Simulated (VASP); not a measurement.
Output of a VASP run:

### OSZICAR
```
       N       E                     dE             d eps       ncg     rms          rms(c)
DAV:   1     0.339457129492E+02    0.33946E+02   -0.74329E+03   384   0.119E+03
DAV:   2    -0.431079547515E+02   -0.77054E+02   -0.71348E+02   472   0.222E+02
DAV:   3    -0.471153685334E+02   -0.40074E+01   -0.39570E+01   520   0.452E+01
DAV:   4    -0.473110682341E+02   -0.19570E+00   -0.19537E+00   544   0.930E+00
DAV:   5    -0.473168539600E+02   -0.57857E-02   -0.57855E-02   540   0.151E+00    0.295E+01
DAV:   6    -0.426889694999E+02    0.46279E+01   -0.21181E+00   468   0.852E+00    0.179E+01
DAV:   7    -0.443270466103E+02   -0.16381E+01   -0.11077E+00   604   0.871E+00    0.163E+00
DAV:   8    -0.422797932891E+02    0.20473E+01   -0.12600E+00   664   0.917E+00    0.299E+00
DAV:   9    -0.429198256323E+02   -0.64003E+00   -0.28189E-01   440   0.598E+00    0.110E+00
DAV:  10    -0.429523634939E+02   -0.32538E-01   -0.10055E-02   516   0.985E-01    0.635E-01
DAV:  11    -0.429685394286E+02   -0.16176E-01   -0.19475E-02   396   0.149E+00    0.597E-01
DAV:  12    -0.429702685297E+02   -0.17291E-02   -0.34390E-03   580   0.467E-01    0.963E-02
DAV:  13    -0.429700536097E+02    0.21492E-03   -0.28233E-04   464   0.190E-01    0.149E-01
DAV:  14    -0.429702375647E+02   -0.18395E-03   -0.12776E-04   584   0.823E-02    0.293E-02
DAV:  15    -0.429702203863E+02    0.17178E-04   -0.82219E-06   560   0.231E-02    0.434E-02
DAV:  16    -0.429702455400E+02   -0.25154E-04   -0.41815E-06   428   0.218E-02    0.225E-02
DAV:  17    -0.429702587457E+02   -0.13206E-04   -0.67094E-06   492   0.311E-02    0.766E-03
DAV:  18    -0.429702586732E+02    0.72432E-07   -0.59422E-07   508   0.511E-03
   1 F= -.33336890E+02 E0= -.33336890E+02  d E =-.333369E+02
```

OUTCAR:
```
------------------------ aborting loop because EDIFF is reached ----------------------------------------
  FORCE on cell =-STRESS in cart. coord.  units (eV):
  Direction    XX          YY          ZZ          XY          YZ          ZX
  --------------------------------------------------------------------------------------
  Total        9.6219891      9.6219891      9.6219891     -0.0000000      0.0000000     -0.0000000
  in kB      299.6456352    299.6456352    299.6456352     -0.0000000      0.0000000     -0.0000000
  external PRESSURE =      -0.3543648 kB  Pullay stress =     300.0000000 kB
  volume of cell :       51.45
      direct lattice vectors                 reciprocal lattice vectors
     0.000000000  2.951973790  2.951973790    -0.169378198  0.169378198  0.169378198
     2.951973790  0.000000000  2.951973790     0.169378198 -0.169378198  0.169378198
     2.951973790  2.951973790  0.000000000     0.169378198  0.169378198 -0.169378198
 POSITION                                       TOTAL-FORCE (eV/Angst)
 -----------------------------------------------------------------------------------
      0.00000      0.00000      0.00000         0.000000     -0.000000      0.000000
      2.95197      2.95197      2.95197        -0.000000      0.000000     -0.000000
 -----------------------------------------------------------------------------------
    total drift:                               -0.000000      0.000000      0.000000
  FREE ENERGIE OF THE ION-ELECTRON SYSTEM (eV)
  ---------------------------------------------------
  free  energy   TOTEN  =       -42.9702586732 eV

  energy  without entropy=      -42.9702586732  energy(sigma->0) =      -42.97025867
  enthalpy is  TOTEN    =       -33.3368904806 eV   P V=        9.6333681926

 reached required accuracy - stopping structural energy minimisation
```
(Selected blocks of OUTCAR.)

POSCAR:
```
SrTe
1
    0.0000000000     2.9519737903     2.9519737903
    2.9519737903     0.0000000000     2.9519737903
    2.9519737903     2.9519737903    -0.0000000000
Sr Te
1 1
Direct
  0.0000000000   0.0000000000   0.0000000000
  0.5000000000   0.5000000000   0.5000000000
```

Task: Write an INCAR and KPOINTS that could have produced this output.

Result: Several could match; the one computed here: the input of the run itself, r2SCAN meta-GGA, plane waves, VASP's PBE PAW potentials (set 64).

**INCAR**
```
SYSTEM = SrTe
PREC = Accurate; ENCUT = 480; LREAL = F
LASPH = T
EDIFF = 1E-7; NELM = 100; ALGO = Normal
LMAXMIX = 4; LMIXTAU = T
ISMEAR = 0; SIGMA = 0.05
METAGGA = R2SCAN
IBRION = 2; NSW = 40; ISIF = 3
EDIFFG = -0.01; PSTRESS = 300
LWAVE = F; LCHARG = F
```

KPOINTS:
```
Automatic mesh
0
Gamma
6 6 6
0 0 0
```

POTCAR, in this order: Sr_sv Te (PBE.64 set). Program: vasp_std.

The compound is SrTe in the rock salt structure. It was relaxed first under an external pressure of 30 GPa.
